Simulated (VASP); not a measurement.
# AgB (Pm-3m) in VASP: notebook

One crystal, AgB, is run at these levels: PBE; tasks: single point, relaxation of cell and atoms.

Everything below comes from runs of VASP 6.6.1. Logs are shortened: lines on timing, memory, paths and dates and some standing lists are left out, and cuts for length are marked.

## 1. The cell of the first run

Symmetry: Pm-3m, No. 221, cubic system. The conventional cell has a = 2.908 Å, b = 2.908 Å, c = 2.908 Å, α = 90.00°, β = 90.00°, γ = 90.00°. B (site symmetry m-3m) has 8 Ag at 2.52 Å as nearest neighbours. Ag (site symmetry m-3m) has 8 B at 2.52 Å as nearest neighbours.

The cell was built by a generator and needn't be a form met in nature.

## 2. Single point, PBE (relaxed under DFT PBE, scalar-relativistic, plane waves, PAW)

Input file INCAR:

```
SYSTEM = AgB
PREC     = Accurate       ! precision mode
ENCUT    = 520            ! plane-wave cutoff, eV
EDIFF    = 1E-7           ! SCF threshold, eV
ISMEAR   = 1              ! smearing method
SIGMA    = 0.2            ! smearing width, eV
LREAL    = .False.        ! projectors in reciprocal space
LASPH    = .True.         ! aspherical terms in the spheres
NELM     = 60             ! most SCF steps
ALGO     = Normal         ! electronic algorithm
ISIF     = 2              ! what is computed and relaxed
LWAVE    = .False.        ! write WAVECAR
LCHARG   = .False.        ! write CHGCAR
GGA      = PE             ! functional
NBANDS   = 14             ! bands
```

Input file KPOINTS:

```
regular mesh
0
Gamma
  16 16 16
  0 0 0
```

Input file POSCAR:

```
AgB
1.0
    2.9080122021      0.0000000000      0.0000000000
    0.0000000000      2.9080122021      0.0000000000
    0.0000000000      0.0000000000      2.9080122021
B Ag
1 1
Direct
    0.5000000000      0.5000000000      0.5000000000
    0.0000000000      0.0000000000      0.0000000000
```

Potentials or basis: VASP PAW PBE potentials, release 64 (B, Ag).

Command:

```sh
$ cat potpaw_PBE.64/B/POTCAR potpaw_PBE.64/Ag/POTCAR > POTCAR
$ mpirun -np 1 vasp_std > vasp.out
```

OUTCAR:

```text
SYSTEM = AgB
   PREC = Accurate
   ENCUT = 520
   EDIFF = 1E-7
   ISMEAR = 1
   LREAL = .False.
   LASPH = .True.
   NELM = 60
   ISIF = 2
   GGA = PE

 ion  position               nearest neighbor table
   1  0.500  0.500  0.500-   2 2.52   2 2.52   2 2.52   2 2.52   2 2.52   2 2.52   2 2.52   2 2.52

   2  0.000  0.000  0.000-   1 2.52   1 2.52   1 2.52   1 2.52   1 2.52   1 2.52   1 2.52   1 2.52

  LATTYP: Found a simple cubic cell.
 ALAT       =     2.9080122021

  Lattice vectors:

 A1 = (   2.9080122021,   0.0000000000,   0.0000000000)
 A2 = (   0.0000000000,   2.9080122021,   0.0000000000)
 A3 = (   0.0000000000,   0.0000000000,   2.9080122021)

Analysis of symmetry for initial positions (statically):
=====================================================================
 Subroutine PRICEL returns:
 Original cell was already a primitive cell.

 Routine SETGRP: Setting up the symmetry group for a
 simple cubic supercell.

 Subroutine GETGRP returns: Found 48 space group operations
 (whereof 48 operations were pure point group operations)
 out of a pool of 48 trial point group operations.

The static configuration has the point symmetry O_h .

Analysis of symmetry for dynamics (positions and initial velocities):
=====================================================================
 Subroutine PRICEL returns:
 Original cell was already a primitive cell.

 Routine SETGRP: Setting up the symmetry group for a
 simple cubic supercell.

 Subroutine GETGRP returns: Found 48 space group operations
 (whereof 48 operations were pure point group operations)
 out of a pool of 48 trial point group operations.

The dynamic configuration has the point symmetry O_h .

 Subroutine INISYM returns: Found 48 space group operations
 (whereof 48 operations are pure point group operations),
 and found     1 'primitive' translations

----------------------------------------------------------------------------------------

                                     Primitive cell

  volume of cell :      24.5917

  direct lattice vectors                    reciprocal lattice vectors
     2.908012202  0.000000000  0.000000000     0.343877512  0.000000000  0.000000000
     0.000000000  2.908012202  0.000000000     0.000000000  0.343877512  0.000000000
     0.000000000  0.000000000  2.908012202     0.000000000  0.000000000  0.343877512

  length of vectors
     2.908012202  2.908012202  2.908012202     0.343877512  0.343877512  0.343877512

[... 92 lines left out ...]
   NUPDOWN=      -1.0000    fix difference up-down
   EMIN   =  10.00;   EMAX   =-10.00  energy-range for DOS
   EFERMI =   0.00;   METHOD = LEGACY
   ISMEAR =     1;   SIGMA  =   0.20  broadening in eV -4-tet -1-fermi 0-gaus
   EFERMI_NEDOS =   21; number of points for ismear=-14 and -15
   IALGO  =     38    algorithm
   IMIX   =      4    mixing-type and parameters
     AMIX     =   0.40;   BMIX     =  1.00
     AMIX_MAG =   1.60;   BMIX_MAG =  1.00
  volume/ion in A,a.u.               =      12.30        82.98
  Fermi-wavevector in a.u.,A,eV,Ry     =   1.356817  2.564012 25.047679  1.840952
  Thomas-Fermi vector in A             =   2.483788
   LORBIT       =      0    0 simple, 1 ext, 2 COOP (PROOUT), +10 PAW based schemes
   GGA     = PE    functional components
   LHFCALC =     F    Hartree Fock is set to
   AEXX    =    0.0000 exact exchange contribution
   IVDW    =     0    specifies the selected vdW correction
   LEPSILON=     F    determine dielectric tensor
   LRPA    =     F    only Hartree local field effects (RPA)
 non-spin polarized calculation
 Methfessel and Paxton  Order N= 1 SIGMA  =   0.20
  energy-cutoff  :      520.00
  volume of cell :       24.59
 maximum number of plane-waves:       691
 NGX is ok and might be reduce to    24
   NGX = 11   NGY = 11   NGZ = 11

 number of electron      14.0000000 magnetization

 Free energy of the ion-electron system (eV)
  ---------------------------------------------------
  ext. energy  EPLUGINS =         0.00000000
  ---------------------------------------------------
  free energy    TOTEN  =        -6.65582397 eV

  energy without entropy =       -6.65544196  energy(sigma->0) =       -6.65569663

 E-fermi :   8.5995     XC(G=0): -12.2659

 val. band max:        8.5913901757   @ k =   0.3125   0.2500   0.2500
 cond. band min:       8.6166155916   @ k =   0.4375   0.3750   0.1250
 fundamental gap:      0.0252254159
 Fermi energy:         8.5994525710

 k-point     1 :       0.0000    0.0000    0.0000
  band No.  band energies     occupation
      1      -2.9800      2.00000
      2       1.8478      2.00000
      3       1.8478      2.00000
      4       4.0108      2.00000
      5       4.0108      2.00000
      6       4.0108      2.00000
      7      10.4489     -0.00000
      8      10.4489     -0.00000
      9      10.4489     -0.00000
     10      16.7845      0.00000
     11      20.7401      0.00000
     12      20.7401      0.00000
     13      27.9085      0.00000
     14      27.9085      0.00000
[... 377 lines left out ...]
      1       0.4108      2.00000
      2       1.0002      2.00000
      3       2.2954      2.00000
      4       2.9661      2.00000
      5       3.1442      2.00000
      6       3.9845      2.00000
      7       5.8538      2.00000
      8      12.2891     -0.00000
      9      13.2266      0.00000
     10      17.5294      0.00000
     11      19.3242      0.00000
     12      20.6321      0.00000
     13      22.0128      0.00000
     14      22.5316      0.00000

 [... further k-points ...]

------------------------ aborting loop because EDIFF is reached ----------------------------------------

  FORCE on cell =-STRESS in cart. coord.  units (eV):
  Direction    XX          YY          ZZ          XY          YZ          ZX
  --------------------------------------------------------------------------------------
  -------------------------------------------------------------------------------------
  Total       -0.0213311     -0.0213311     -0.0213311      0.0000000     -0.0000000      0.0000000
  in kB       -1.3897427     -1.3897427     -1.3897427      0.0000000     -0.0000000      0.0000000
  external PRESSURE =      -1.3897427 kB  Pullay stress =       0.0000000 kB

 VOLUME and BASIS-vectors are now :
 -----------------------------------------------------------------------------
  energy-cutoff  :      520.00
  volume of cell :       24.59
      direct lattice vectors                 reciprocal lattice vectors
     2.908012202  0.000000000  0.000000000     0.343877512  0.000000000  0.000000000
     0.000000000  2.908012202  0.000000000     0.000000000  0.343877512  0.000000000
     0.000000000  0.000000000  2.908012202     0.000000000  0.000000000  0.343877512

 POSITION                                       TOTAL-FORCE (eV/Angst)
 -----------------------------------------------------------------------------------
      1.45401      1.45401      1.45401         0.000000      0.000000      0.000000
      0.00000      0.00000      0.00000         0.000000      0.000000      0.000000
 -----------------------------------------------------------------------------------
    total drift:                                0.000000      0.000000      0.000000

  FREE ENERGIE OF THE ION-ELECTRON SYSTEM (eV)
  ---------------------------------------------------
  free  energy   TOTEN  =        -6.6558239711 eV

  energy  without entropy=       -6.6554419587  energy(sigma->0) =       -6.65569663
```

OSZICAR:

```text
N       E                     dE             d eps       ncg     rms          rms(c)
DAV:   1     0.587292197210E+02    0.58729E+02   -0.69161E+03  4740   0.940E+02
DAV:   2    -0.664759669882E+01   -0.65377E+02   -0.60625E+02  5766   0.201E+02
DAV:   3    -0.781520255245E+01   -0.11676E+01   -0.11645E+01  5238   0.273E+01
DAV:   4    -0.781829758002E+01   -0.30950E-02   -0.30949E-02  5400   0.156E+00
DAV:   5    -0.781832160854E+01   -0.24029E-04   -0.24030E-04  5316   0.132E-01    0.101E+01
DAV:   6    -0.680198532685E+01    0.10163E+01   -0.83820E+00  5190   0.276E+01    0.911E+00
DAV:   7    -0.667012543329E+01    0.13186E+00   -0.49135E-01  4998   0.752E+00    0.433E+00
DAV:   8    -0.665842605009E+01    0.11699E-01   -0.30902E-02  5238   0.171E+00    0.640E-01
DAV:   9    -0.665582841661E+01    0.25976E-02   -0.81337E-03  4992   0.937E-01    0.559E-02
DAV:  10    -0.665582429059E+01    0.41260E-05   -0.25941E-04  5334   0.131E-01    0.158E-02
DAV:  11    -0.665582582869E+01   -0.15381E-05   -0.11470E-05  4974   0.292E-02    0.138E-02
DAV:  12    -0.665582431284E+01    0.15159E-05   -0.92996E-07  5178   0.747E-03    0.365E-03
DAV:  13    -0.665582404168E+01    0.27116E-06   -0.56902E-07  5160   0.734E-03    0.118E-03
DAV:  14    -0.665582397106E+01    0.70624E-07   -0.46857E-08  2448   0.182E-03
   1 F= -.66558240E+01 E0= -.66556966E+01  d E =-.382012E-03
```

stdout:

```text
POSCAR found type information on POSCAR B Ag
 POSCAR found :  2 types and       2 ions
 scaLAPACK will be used
 LDA part: xc-table for (Slater+PW92), standard interpolation
 POSCAR, INCAR and KPOINTS ok, starting setup
 FFT: planning ... GRIDC
 FFT: planning ... GRID_SOFT
 FFT: planning ... GRID
 WAVECAR not read
 entering main loop
```

It used 38 s of CPU time on 1 thread of AMD EPYC 7R13 Processor (Zen 3), on a shared host, which was overloaded at the time.

Results:

```
Free energy            : -6.6558 eV
Pressure               : -0.1 GPa
Band gap on the k mesh : none (metal or under the smearing width)
```

## 3. Relaxation of cell and atoms, PBE (relaxed under DFT PBE, scalar-relativistic, plane waves, PAW)

Input file INCAR:

```
PREC = Accurate
ENCUT = 600
EDIFF = 1E-6
ISMEAR = 1
SIGMA = 0.2
LREAL = F
LASPH = T
NELM = 60
ALGO = Normal
ISIF = 3
LWAVE = F
LCHARG = F
GGA = PE
IBRION = 2
NSW = 80
EDIFFG = -0.001
```

Input file KPOINTS:

```
Automatic mesh
0
Gamma
  16 16 16
```

Input file POSCAR:

```
AgB
1.0
    2.8609203519      0.0000000000      0.0000000000
    0.0000000000      2.8609203519      0.0000000000
    0.0000000000      0.0000000000      2.8609203519
B Ag
1 1
Direct
    0.5000000000      0.5000000000      0.5000000000
    0.0000000000      0.0000000000      0.0000000000
```

Potentials or basis: VASP PAW PBE potentials, release 64 (B, Ag).

Command:

```sh
$ cat potpaw_PBE.64/B/POTCAR potpaw_PBE.64/Ag/POTCAR > POTCAR
$ mpirun -np 1 vasp_std > vasp.out
```

It used 160 s of CPU time on 1 thread of AMD EPYC 7R13 Processor (Zen 3), with other jobs on the host, which was overloaded at the time.

The run converged. Its results:

| Quantity | Value |
| --- | --- |
| Free energy | -6.6554 eV |
| Relaxed volume | 12.28 Å³/atom |
| Relaxed cell | a = 2.907 Å, b = 2.907 Å, c = 2.907 Å, α = 90.00°, β = 90.00°, γ = 90.00° |
| Space group after relaxing (to 0.05 Å) | Pm-3m (No. 221) |
| Energy gained by relaxing | 11.3 meV/atom |
| Ionic steps | 18 |
| Pressure after relaxing | 0.0 GPa |
| Band gap on the k mesh | none (metal or under the smearing width) |

Step by step:
| step | energy change (eV) | largest force (eV/Å) | pressure (GPa) | volume (Å³) |
| --- | --- | --- | --- | --- |
| 1 | 0.0000 | 0.0000 | 6.72 | 23.42 |
| 2 | -0.0179 | 0.0000 | -2.62 | 25.12 |
| 3 | -0.0226 | 0.0000 | -0.02 | 24.56 |
| 4 | -0.0226 | 0.0000 | 0.12 | 24.53 |
| 5 | -0.0226 | 0.0000 | 0.14 | 24.53 |
| 6 | -0.0226 | 0.0000 | 0.10 | 24.53 |
| 7 | -0.0226 | 0.0000 | 0.12 | 24.53 |
| 8 | -0.0226 | 0.0000 | 0.12 | 24.53 |
| 9 | -0.0226 | 0.0000 | 0.12 | 24.53 |
| 10 | -0.0226 | 0.0000 | 0.11 | 24.53 |
| 11 | -0.0226 | 0.0000 | 0.11 | 24.54 |
| 12 | -0.0226 | 0.0000 | 0.10 | 24.54 |
| 13 | -0.0226 | 0.0000 | 0.07 | 24.54 |
| 14 | -0.0226 | 0.0000 | 0.09 | 24.54 |
| 15 | -0.0226 | 0.0000 | 0.05 | 24.55 |
| 16 | -0.0226 | 0.0000 | -0.03 | 24.57 |
| 17 | -0.0226 | 0.0000 | -0.02 | 24.56 |
| 18 | -0.0226 | 0.0000 | 0.01 | 24.55 |

Final structure:
```
CELL_PARAMETERS angstrom
2.90655 0.00000 0.00000
0.00000 2.90655 0.00000
0.00000 0.00000 2.90655
ATOMIC_POSITIONS crystal
B 0.50000 0.50000 0.50000
Ag 0.00000 0.00000 0.00000
```

Levels at points of the mesh, in eV from the Fermi level:
```tsv
k point	band 5	band 6	band 7	band 8	band 9	band 10
(0.00, 0.00, 0.00)	-4.59	-4.59	1.85	1.85	1.85	8.20
(0.50, 0.00, 0.00)	-5.70	-4.50	-2.74	4.74	4.74	10.40
(0.50, 0.50, 0.00)	-3.86	-3.60	-3.60	-0.55	3.12	3.94
(0.50, 0.50, 0.50)	-3.81	-2.72	2.45	2.45	2.45	4.33
```
